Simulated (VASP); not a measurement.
Computed with optB86b-vdW, VASP's PBE PAW potentials (set 64) (plane waves; VASP).

The input files of a VASP run:

KPOINTS:
```
Automatic mesh
0
G
 12 12 7
0 0 0
```

POSCAR:
```
Tl
1.0
  1.7646707741  -3.0564995464   0.0000000000
  1.7646707741   3.0564995464   0.0000000000
  0.0000000000   0.0000000000   5.6486137699
Tl
2
Cartesian
  1.7646707741   1.0188352198   1.4121534425
  1.7646707741  -1.0188352198   4.2364603274
```

### INCAR
```
AGGAC = 0.0
ALGO = Normal
EDIFF = 1E-7
EDIFFG = -0.01
ENCUT = 520
GGA = MK
IBRION = 2
ISIF = 4
ISMEAR = 1
LASPH = T
LCHARG = F
LMAXMIX = 4
LREAL = F
LUSE_VDW = T
LWAVE = F
NELM = 100
NSW = 30
PARAM1 = 0.1234
PARAM2 = 1.0
PREC = Accurate
SIGMA = 0.1
SYSTEM = Tl
```

POTCAR, in this order: Tl_d (PBE.64 set). Program: vasp_std.

Unless said otherwise, spin-orbit coupling is left out, though it shifts the bands of the heavy elements here.

Question: Predict the energy per atom (σ→0), band gap (on the k-mesh).

Answer: 
- energy per atom (σ→0): 0.773 eV/atom
- band gap (on the k-mesh): none (metal, semimetal or under 0.01 eV)

### OSZICAR
```
...
DAV:   1     0.138369460839E+01   -0.16880E+00   -0.74322E+00  2654   0.212E+01    0.178E+00
DAV:   2     0.149032249305E+01    0.10663E+00   -0.67952E-02  2662   0.260E+00    0.108E+00
DAV:   3     0.154648930214E+01    0.56167E-01   -0.10284E-01  2666   0.312E+00    0.116E-01
DAV:   4     0.154614487569E+01   -0.34443E-03   -0.54373E-03  2661   0.660E-01    0.674E-02
DAV:   5     0.154613175574E+01   -0.13120E-04   -0.52508E-05  3130   0.622E-02    0.149E-02
DAV:   6     0.154613156291E+01   -0.19283E-06   -0.36165E-06  2733   0.157E-02    0.130E-03
DAV:   7     0.154613147189E+01   -0.91018E-07   -0.13740E-07  1653   0.353E-03
   3 F= 0.15461315E+01 E0= 0.15459939E+01  d E =-.103889E-01
```

The compound is Tl in the hcp structure. This cell is one point of a volume scan, at 1.03 of the reference volume. Symmetry was kept, so distortions that lower it aren't found.
